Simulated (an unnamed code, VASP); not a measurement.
# Te2Pd in two plane-wave programs, part 2 of 2

Wanted: the spread between two codes on one cell, functional and k mesh. The cell is taken from a series of runs on this material, whose earlier steps may have relaxed, scaled, displaced or heated it; both programs get it as it stands.

VASP 6.6.1 and the unnamed code.

So far: Starting point; the unnamed code: zone-centre phonons, LDA.

### Step 3. VASP: zone-centre phonons, LDA

Level of this step: LDA; plane waves and PAW (Pd, Te) (VASP).

The same cell, functional (in two slightly different forms), mesh and smearing now go to VASP, with its own data sets.

Lines of VASP's logs that name or quote its potential files are left out.

Contents of INCAR:

```
SYSTEM = Te2Pd
PREC = Accurate
ENCUT = 500
EDIFF = 1E-08
NELM = 120
ISMEAR = 1
SIGMA = 0.2
LREAL = .FALSE.
ALGO = Normal
GGA = PW92
NBANDS = 17
LASPH = .TRUE.
LORBIT = 11
LWAVE = .FALSE.
LCHARG = .FALSE.
ISIF = 2
IBRION = 8
GGA_COMPAT = .FALSE.
NELMDL = -8
KPAR = 2
```

Contents of POSCAR:

```
Te2Pd
1.0
    3.9378981976      0.0000000000      0.0000000000
   -1.9689490988      3.4103198766      0.0000000000
    0.0000000000      0.0000000000     31.0000000000
Pd Te
1 2
Direct
    0.3333333333      0.6666666667      0.3225806452
    0.6666666666      0.3333333334      0.3687613982
    0.6666666666      0.3333333334      0.2763998922
```

Contents of KPOINTS:

```
Automatic mesh
0
Gamma
15 15 1
0 0 0
```

The projector-augmented-wave data sets are Pd and Te (LDA family, release 64).

The run is started by

```sh
$ mpirun -np 2 vasp_std
```

Numbers of over 12 decimals in the logs are rounded to 6 here.

Log:

```text
[banner, memory and clock lines left out]
running    2 mpi-ranks, on    1 nodes
 distrk:  each k-point on    1 cores,    2 groups
 distr:  one band on    1 cores,    1 groups

 POSCAR found type information on POSCAR PdTe
 POSCAR found :  2 types and       3 ions
|                                                                             |
|               ----> ADVICE to this user running VASP <----                  |
|                                                                             |
|     You enforced a specific xc type in the INCAR file but a different       |
|     [... a line on the potential file left out ...]
|     I HOPE YOU KNOW WHAT YOU ARE DOING!                                     |
|                                                                             |

 LDA part: xc-table for (Slater(with rela. corr.)+PW92), standard interpolation
 POSCAR, INCAR and KPOINTS ok, starting setup
 FFT: planning ... GRIDC
 FFT: planning ... GRID_SOFT
 FFT: planning ... GRID
 WAVECAR not read
 entering main loop
       N       E                     dE             d eps       ncg     rms          rms(c)
DAV:   1     0.158612482070E+03    0.15861E+03   -0.63331E+03   918   0.850E+02
DAV:   2     0.129572149996E+01   -0.15732E+03   -0.14948E+03  1452   0.154E+02
DAV:   3    -0.141167332216E+02   -0.15412E+02   -0.15299E+02  1085   0.591E+01
DAV:   4    -0.144720171631E+02   -0.35528E+00   -0.35372E+00  1452   0.104E+01
DAV:   5    -0.144756695070E+02   -0.36523E-02   -0.36516E-02  1452   0.106E+00
DAV:   6    -0.144757390771E+02   -0.69570E-04   -0.69569E-04  1485   0.100E-01
DAV:   7    -0.144757410711E+02   -0.19940E-05   -0.19940E-05  1482   0.159E-02
DAV:   8    -0.144757411354E+02   -0.64310E-07   -0.64365E-07  1495   0.206E-03    0.123E+01
DAV:   9    -0.142604753962E+02    0.21527E+00   -0.35006E-01  1168   0.520E+00    0.671E+00
DAV:  10    -0.142231151522E+02    0.37360E-01   -0.50443E-01  1168   0.609E+00    0.172E+00
DAV:  11    -0.141700381431E+02    0.53077E-01   -0.24896E-01  1066   0.510E+00    0.609E-01
DAV:  12    -0.141705127350E+02   -0.47459E-03   -0.16847E-02  1169   0.738E-01    0.517E-01
DAV:  13    -0.141695364091E+02    0.97633E-03   -0.26916E-03  1175   0.503E-01    0.179E-01
DAV:  14    -0.141696548799E+02   -0.11847E-03   -0.56780E-04  1120   0.155E-01    0.854E-02
[...]
DAV:  26    -0.141706975503E+02   -0.62696E-06   -0.25567E-08   907   0.860E-04    0.370E-04
DAV:  27    -0.141706981824E+02   -0.63206E-06   -0.10745E-08   936   0.499E-04    0.250E-04
DAV:  28    -0.141706984598E+02   -0.27741E-06   -0.22487E-09   946   0.224E-04    0.277E-04
DAV:  29    -0.141706986989E+02   -0.23909E-06   -0.19379E-09   945   0.253E-04    0.253E-04
DAV:  30    -0.141706987722E+02   -0.73285E-07    0.22080E-10   965   0.260E-04    0.386E-05
DAV:  31    -0.141706988279E+02   -0.55686E-07    0.42804E-10   793   0.702E-05    0.535E-05
DAV:  32    -0.141706988426E+02   -0.14792E-07    0.86636E-10   888   0.341E-05    0.204E-05
DAV:  33    -0.141706988484E+02   -0.57353E-08    0.95102E-10   813   0.134E-05
   1 F= -.14170699E+02 E0= -.14171282E+02  d E =0.175045E-02
 Linear response reoptimize wavefunctions to high precision
DAV:   1    -0.141706988493E+02   -0.89858E-09    0.96798E-10   902   0.107E-05
DAV:   2    -0.141706988493E+02    0.14552E-10    0.97020E-10   799   0.315E-06
 Linear response DOF=           4
 Linear response progress:
  Degree of freedom:   1/  4
       N       E                     dE             d eps       ncg     rms          rms(c)
RMM:   1    -0.262918169086E+00   -0.26292E+00   -0.28460E-01  6900   0.340E+00
RMM:   2    -0.258628722823E+00    0.42894E-02   -0.65499E-03  5887   0.495E-01    0.151E-01
RMM:   3    -0.258882578172E+00   -0.25386E-03   -0.17365E-04  5817   0.921E-02    0.923E-02
RMM:   4    -0.259464328939E+00   -0.58175E-03   -0.26235E-04  6157   0.942E-02    0.158E-02
RMM:   5    -0.259399686345E+00    0.64643E-04   -0.57943E-06  6170   0.179E-02    0.965E-03
RMM:   6    -0.259337935921E+00    0.61750E-04   -0.47719E-06  6423   0.123E-02    0.160E-03
RMM:   7    -0.259345207036E+00   -0.72711E-05   -0.25420E-06  6556   0.426E-03    0.108E-03
RMM:   8    -0.259338483474E+00    0.67236E-05   -0.30911E-06  6723   0.952E-04    0.351E-04
RMM:   9    -0.259336450252E+00    0.20332E-05   -0.69601E-07  6818   0.455E-04    0.100E-04
RMM:  10    -0.259336451230E+00   -0.97885E-09   -0.32737E-07  6884   0.200E-04    0.556E-05
RMM:  11    -0.259336339796E+00    0.11143E-06   -0.19999E-07  6699   0.728E-05    0.151E-05
RMM:  12    -0.259336431339E+00   -0.91543E-07   -0.83423E-08  7124   0.219E-05    0.814E-06
RMM:  13    -0.259336505612E+00   -0.74273E-07   -0.25918E-08  6752   0.146E-05    0.123E-06
RMM:  14    -0.259336519065E+00   -0.13453E-07   -0.21733E-08  6703   0.754E-06    0.136E-06
RMM:  15    -0.259336505280E+00    0.13785E-07   -0.25279E-10  5325   0.570E-06    0.308E-07
RMM:  16    -0.259336502507E+00    0.27731E-08   -0.98995E-10  4713   0.529E-06    0.117E-07
 first order change of Fermi-energy   0.49185E-05
 force on displaced ion       1 direction 1 :  -6.791  -0.003   0.000
 Linear response progress:
  Degree of freedom:   2/  4
       N       E                     dE             d eps       ncg     rms          rms(c)
RMM:   1    -0.279170753697E+00   -0.27917E+00   -0.26555E-01  1714   0.329E+00
RMM:   2    -0.275369184373E+00    0.38016E-02   -0.60573E-03  1425   0.502E-01    0.165E-01
RMM:   3    -0.275540938496E+00   -0.17175E-03   -0.15836E-04  1457   0.924E-02    0.943E-02
RMM:   4    -0.275902961649E+00   -0.36202E-03   -0.91187E-05  1532   0.535E-02    0.245E-02
RMM:   5    -0.275963777686E+00   -0.60816E-04   -0.27550E-05  1612   0.228E-02    0.673E-03
RMM:   6    -0.275953062313E+00    0.10715E-04   -0.17557E-06  1570   0.710E-03    0.394E-03
RMM:   7    -0.275930203633E+00    0.22859E-04   -0.90858E-07  1583   0.604E-03    0.132E-03
RMM:   8    -0.275936167403E+00   -0.59638E-05   -0.26199E-07  1576   0.254E-03    0.657E-04
RMM:   9    -0.275934671540E+00    0.14959E-05   -0.10849E-07  1617   0.883E-04    0.305E-04
RMM:  10    -0.275933557810E+00    0.11137E-05    0.17661E-08  1607   0.382E-04    0.118E-04
RMM:  11    -0.275933564267E+00   -0.64568E-08    0.25394E-08  1589   0.201E-04    0.343E-05
 first order change of Fermi-energy   0.41916E-03
 force on displaced ion       1 direction 3 :   0.000  -0.000  -5.189
 Linear response progress:
  Degree of freedom:   3/  4
       N       E                     dE             d eps       ncg     rms          rms(c)
RMM:   1    -0.436104741588E-01   -0.43610E-01    0.26149E-02  9540   0.107E+00
RMM:   2    -0.425255441562E-01    0.10849E-02   -0.20159E-03  6237   0.245E-01    0.722E-02
RMM:   3    -0.424352315627E-01    0.90313E-04   -0.12236E-04  6132   0.614E-02    0.422E-02
RMM:   4    -0.423533814942E-01    0.81850E-04   -0.23771E-05  6569   0.213E-02    0.182E-02
RMM:   5    -0.423127235333E-01    0.40658E-04   -0.56890E-06  6699   0.832E-03    0.366E-03
RMM:   6    -0.423118287454E-01    0.89479E-06    0.68071E-08  6920   0.316E-03    0.192E-03
RMM:   7    -0.423112523057E-01    0.57644E-06    0.34895E-08  6962   0.913E-04    0.103E-03
RMM:   8    -0.423109516818E-01    0.30062E-06   -0.93853E-08  7020   0.283E-04    0.601E-04
RMM:   9    -0.423105125102E-01    0.43917E-06   -0.34920E-08  6838   0.256E-04    0.707E-05
RMM:  10    -0.423104205543E-01    0.91956E-07   -0.70492E-08  7076   0.745E-05    0.247E-05
RMM:  11    -0.423104070864E-01    0.13468E-07   -0.19608E-08  7044   0.318E-05    0.165E-05
RMM:  12    -0.423103962963E-01    0.10790E-07   -0.11477E-08  6761   0.301E-05    0.786E-06
RMM:  13    -0.423103956945E-01    0.60175E-09   -0.21493E-08  7204   0.106E-05    0.343E-06
 first order change of Fermi-energy   0.64817E-04
 force on displaced ion       2 direction 1 :  -3.820  -0.001  -0.001
 Linear response progress:
  Degree of freedom:   4/  4
       N       E                     dE             d eps       ncg     rms          rms(c)
RMM:   1    -0.761805674425E-01   -0.76181E-01    0.35914E-02  2102   0.102E+00
RMM:   2    -0.758408085922E-01    0.33976E-03   -0.16331E-03  1520   0.231E-01    0.199E-01
RMM:   3    -0.757328834996E-01    0.10793E-03   -0.35713E-04  1593   0.113E-01    0.121E-01
RMM:   4    -0.757248289255E-01    0.80546E-05   -0.39798E-04  1643   0.111E-01    0.820E-02
RMM:   5    -0.756337947437E-01    0.91034E-04   -0.16179E-04  1582   0.745E-02    0.167E-02
RMM:   6    -0.756296496121E-01    0.41451E-05   -0.42023E-06  1625   0.149E-02    0.967E-03
RMM:   7    -0.756242225604E-01    0.54271E-05   -0.14663E-06  1609   0.566E-03    0.408E-03
RMM:   8    -0.756221246430E-01    0.20979E-05   -0.27096E-07  1606   0.454E-03    0.152E-03
RMM:   9    -0.756229300549E-01   -0.80541E-06   -0.15599E-07  1637   0.147E-03    0.800E-04
RMM:  10    -0.756225947141E-01    0.33534E-06   -0.75041E-08  1645   0.397E-04    0.348E-04
RMM:  11    -0.756224576818E-01    0.13703E-06   -0.14412E-07  1665   0.269E-04    0.250E-04
RMM:  12    -0.756223060100E-01    0.15167E-06   -0.18231E-07  1677   0.196E-04    0.155E-04
RMM:  13    -0.756222471485E-01    0.58862E-07   -0.72566E-08  1729   0.745E-05    0.118E-04
RMM:  14    -0.756221723280E-01    0.74820E-07    0.12370E-07  1734   0.145E-04    0.233E-05
RMM:  15    -0.756221487267E-01    0.23601E-07   -0.67788E-09  1738   0.400E-05    0.392E-05
RMM:  16    -0.756221421706E-01    0.65561E-08   -0.38497E-08  1759   0.414E-05    0.160E-05
 first order change of Fermi-energy  -0.16567E+01
 force on displaced ion       2 direction 3 :  -0.000  -0.000  -8.228
 Linear response finished
```

Parts of OUTCAR (step 3):

```text
ion  position               nearest neighbor table
   1  0.333  0.667  0.323-   2 2.69   3 2.69   2 2.69   3 2.69   2 2.69   3 2.69
   2  0.667  0.333  0.369-   1 2.69   1 2.69   1 2.69   3 2.86
   3  0.667  0.333  0.276-   1 2.69   1 2.69   1 2.69   2 2.86

  LATTYP: Found a hexagonal cell.
 ALAT       =     3.9378981976
 C/A-ratio  =     7.8722197590

 Subroutine GETGRP returns: Found 12 space group operations
 (whereof  6 operations were pure point group operations)

The static configuration has the point symmetry C_3v.
 The point group associated with its full space group is D_3h.

 Found     27 irreducible k-points:

   k-points           NKPTS =     27   k-points in BZ     NKDIM =     27   number of bands    NBANDS=     17

   dimension x,y,z NGX =    30 NGY =   30 NGZ =  240
   dimension x,y,z NGXF=    60 NGYF=   60 NGZF=  480

   ENCUT  =  500.0 eV  36.75 Ry    6.06 a.u.   7.18  7.18 56.52*2*pi/ulx,y,z

   NELECT =      22.0000    total number of electrons

 k-points in reciprocal lattice and weights: Automatic mesh
   0.00000000  0.00000000  0.00000000       0.004
   0.06666667 -0.00000000  0.00000000       0.027
   0.13333333 -0.00000000  0.00000000       0.027
   0.20000000 -0.00000000  0.00000000       0.027
   0.26666667 -0.00000000  0.00000000       0.027
   0.33333333 -0.00000000  0.00000000       0.027
   0.40000000 -0.00000000  0.00000000       0.027
   0.46666667  0.00000000  0.00000000       0.027
   0.06666667  0.06666667  0.00000000       0.027
[...]
0.33333333  0.26666667  0.00000000       0.053
   0.33333333  0.33333333  0.00000000       0.009

 average (electrostatic) potential at core
       1 -83.4100       2 -97.9951       3 -97.9951

  Total       -0.7864964     -0.7864964      0.0957835      0.0000000      0.0000000      0.0000000
  in kB       -3.0268162     -3.0268162      0.3686208      0.0000000      0.0000000      0.0000000
  external PRESSURE =      -1.8950039 kB  Pullay stress =       0.0000000 kB

  energy-cutoff  :      500.00
  volume of cell :      416.31
      direct lattice vectors                 reciprocal lattice vectors
     3.937898198  0.000000000  0.000000000     0.253942573  0.146613813  0.000000000
    -1.968949099  3.410319877  0.000000000     0.000000000  0.293227626  0.000000000
     0.000000000  0.000000000 31.000000000     0.000000000  0.000000000  0.032258065

 POSITION                                       TOTAL-FORCE (eV/Angst)
 -----------------------------------------------------------------------------------
     -0.00000      2.27355     10.00000         0.000000      0.000000     -0.000000
      1.96895      1.13677     11.43160        -0.000000      0.000000      0.035667
      1.96895      1.13677      8.56840        -0.000000     -0.000000     -0.035667
 -----------------------------------------------------------------------------------
    total drift:                                0.000001     -0.000000      0.000021

 Eigenvectors and eigenvalues of the dynamical matrix
 ----------------------------------------------------

   1 f  =    5.155174 THz    32.390915 2PiTHz  171.958101 cm-1    21.320078 meV
             X         Y         Z           dx          dy          dz
     -0.000000  2.273547 10.000000    -0.000000   -0.000000    0.000000
      1.968949  1.136773 11.431603    -0.000000    0.000000   -0.707107
      1.968949  1.136773  8.568397     0.000000    0.000000    0.707107

   2 f  =    4.702675 THz    29.547780 2PiTHz  156.864360 cm-1    19.448693 meV
             X         Y         Z           dx          dy          dz
     -0.000000  2.273547 10.000000    -0.839791   -0.000002    0.000000
      1.968949  1.136773 11.431603     0.383896    0.000001    0.000000
      1.968949  1.136773  8.568397     0.383896    0.000001    0.000000

   3 f  =    4.702675 THz    29.547780 2PiTHz  156.864360 cm-1    19.448693 meV
             X         Y         Z           dx          dy          dz
     -0.000000  2.273547 10.000000    -0.000002    0.839791    0.000000
      1.968949  1.136773 11.431603     0.000001   -0.383896   -0.000000
      1.968949  1.136773  8.568397     0.000001   -0.383896   -0.000000

   4 f  =    4.106331 THz    25.800837 2PiTHz  136.972450 cm-1    16.982412 meV
             X         Y         Z           dx          dy          dz
     -0.000000  2.273547 10.000000    -0.000000   -0.000000    0.840705
      1.968949  1.136773 11.431603    -0.000000    0.000000   -0.382893
      1.968949  1.136773  8.568397     0.000000    0.000000   -0.382893

   5 f  =    2.848869 THz    17.899970 2PiTHz   95.028033 cm-1    11.781969 meV
             X         Y         Z           dx          dy          dz
     -0.000000  2.273547 10.000000    -0.000000    0.000000    0.000000
      1.968949  1.136773 11.431603     0.707107    0.000004    0.000000
      1.968949  1.136773  8.568397    -0.707107   -0.000004    0.000000

   6 f  =    2.848869 THz    17.899970 2PiTHz   95.028033 cm-1    11.781969 meV
             X         Y         Z           dx          dy          dz
     -0.000000  2.273547 10.000000     0.000000    0.000000    0.000000
      1.968949  1.136773 11.431603    -0.000004    0.707107   -0.000000
      1.968949  1.136773  8.568397     0.000004   -0.707107   -0.000000

   7 f/i=    0.002399 THz     0.015074 2PiTHz    0.080026 cm-1     0.009922 meV
             X         Y         Z           dx          dy          dz
     -0.000000  2.273547 10.000000     0.007605   -0.542857    0.000000
      1.968949  1.136773 11.431603     0.008318   -0.593763    0.000000
      1.968949  1.136773  8.568397     0.008318   -0.593763    0.000000

   8 f/i=    0.002399 THz     0.015074 2PiTHz    0.080026 cm-1     0.009922 meV
             X         Y         Z           dx          dy          dz
     -0.000000  2.273547 10.000000    -0.542857   -0.007605   -0.000000
      1.968949  1.136773 11.431603    -0.593763   -0.008318   -0.000000
      1.968949  1.136773  8.568397    -0.593763   -0.008318   -0.000000

   9 f/i=    0.004833 THz     0.030367 2PiTHz    0.161215 cm-1     0.019988 meV
             X         Y         Z           dx          dy          dz
     -0.000000  2.273547 10.000000    -0.000000    0.000000    0.541493
      1.968949  1.136773 11.431603    -0.000000    0.000000    0.594468
      1.968949  1.136773  8.568397    -0.000000    0.000000    0.594468

 ELASTIC MODULI CONTR FROM IONIC RELAXATION (kBar)
 Direction    XX          YY          ZZ          XY          YZ          ZX
 --------------------------------------------------------------------------------
 XX        -104.8381    -36.9341   -124.3457     -0.0000     -0.0000     -0.0000
 YY         -36.9341   -104.8381   -124.3457     -0.0000      0.0000      0.0000
 ZZ        -124.3457   -124.3457   -218.1224     -0.0000     -0.0000     -0.0000
 XY          -0.0000     -0.0000     -0.0000    -33.9520     -0.0000     -0.0000
 YZ          -0.0000      0.0000     -0.0000     -0.0000    -69.4527      0.0000
 ZX          -0.0000      0.0000     -0.0000     -0.0000      0.0000    -53.0067
 --------------------------------------------------------------------------------
```

### Step 4. Comparison

Known differences besides the potentials themselves: the unnamed code cuts the interaction across the vacuum, VASP repeats the sheet without a dipole correction; the data sets hold 50 valence electrons in the unnamed code (on its PAW soft_1 files) and 22 in VASP; the cutoff is 420 eV in the unnamed code and 500 eV in VASP; VASP's log shows a relativistic correction to its local exchange, the unnamed code's none. Total energies have different zeros and are not compared.

Compared:

```tsv
quantity	unnamed code	VASP	difference
optical mode 1 to 2 (cm⁻¹)	94.8	95.0	-0.22 %
optical mode 3 (cm⁻¹)	136.6	137.0	-0.26 %
optical mode 4 to 5 (cm⁻¹)	156.4	156.9	-0.30 %
optical mode 6 (cm⁻¹)	169.8	172.0	-1.27 %
```

Modes are paired by rising frequency, not by their patterns, so a pair may set unlike modes beside each other; they are those without the splitting of longitudinal modes. Where the cell holds vacuum, a pressure given here is an average over it and none of the material.

### Step 5. Results

- r.m.s. difference of the optical zone-centre modes, each program's sorted by frequency (zone-centre phonons, LDA): 0.95 cm⁻¹
- difference in optical mode 6 (zone-centre phonons, LDA): -1.3 %

The r.m.s. difference of the optical zone-centre modes, each program's sorted by frequency is 0.95 cm⁻¹ (zone-centre phonons, LDA). The data sets hold unlike numbers of valence electrons (50 in the unnamed code and 22 in VASP), so part of the differences may come from the potentials. Among the rows given in per cent, the largest difference of the zone-centre phonons, LDA pair is in optical mode 6, -1.3 %. How closely two codes agree says nothing of how well the functional describes the real material.

[Lines on the potential files, build, host, timing and source positions are cut from VASP's logs without a mark.]

[Logs are printed without paths, hosts, clocks, repeated set-up lines and the standing remarks that a program may print on its own settings, such as how far it seeks lower states.]

[Hosts, paths, dates, database ids (printed as entryN), source tags and the programs' standing remarks are cut or masked in the printed files.]

[VASP runs that did not converge can be left out without a line of their own.]
